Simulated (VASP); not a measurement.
A convergence study with VASP on PbTiO$_{3}$ (space group no. 221 when undisturbed): a few settings are varied, all else stays as given below, so the limit is that of these other settings. One atom is moved off its site, so that forces are finite.

```
PbTiO3
1.0
    3.98985     0.00000     0.00000
    0.00000     3.98985     0.00000
    0.00000     0.00000     3.98985
Ti Pb O
1 1 3
Direct
  0.50000   0.50000   0.51253
  0.00000   0.00000   0.00000
  0.50000   0.00000   0.50000
  0.00000   0.50000   0.50000
  0.50000   0.50000   0.00000
```

Method: PBE GGA, VASP's PBE PAW potentials (set 64) (plane waves; VASP). The last row used: 400 eV cut-off, 13×13×13 Γ-centred mesh shifted by (0.5, 0.5, 0.5), Fermi-Dirac smearing of 0.020 eV, potentials Ti_sv Pb_d O.

Unless said otherwise, spin-orbit coupling is left out, though it shifts the bands of the heavy elements here.

```tsv
setting	E (eV/atom)	pressure (GPa)	largest force (eV/Å)	irreducible k-points
2×2×2 mesh	-7.5835	-7.01	0.450	1
3×3×3 mesh	?	?	?	6
4×4×4 mesh	-7.5558	-7.38	0.139	6
5×5×5 mesh	-7.5515	-7.46	0.152	18
6×6×6 mesh	-7.5521	-7.39	0.155	18
7×7×7 mesh	-7.5520	-7.40	0.156	40
8×8×8 mesh	-7.5522	-7.39	0.156	40
9×9×9 mesh	-7.5520	-7.40	0.156	75
10×10×10 mesh	-7.5520	-7.39	0.157	75
11×11×11 mesh	-7.5520	-7.40	0.157	126
12×12×12 mesh	-7.5520	-7.40	0.156	126
13×13×13 mesh	-7.5518	-7.41	0.156	196
```

Problem. What belongs in the gaps?

Solution. 
- 3×3×3 mesh, E (eV/atom): -7.5672
- 3×3×3 mesh, pressure (GPa): -7.63
- 3×3×3 mesh, largest force (eV/Å): 0.117

Left out are rungs that failed or repeat a setting and relaxations that didn't move; long series are thinned to 24 rows.

The structure is a typed PbTiO3 crystal (space group no. 221). The cell was not relaxed at this level, it is distorted from the ideal structure.
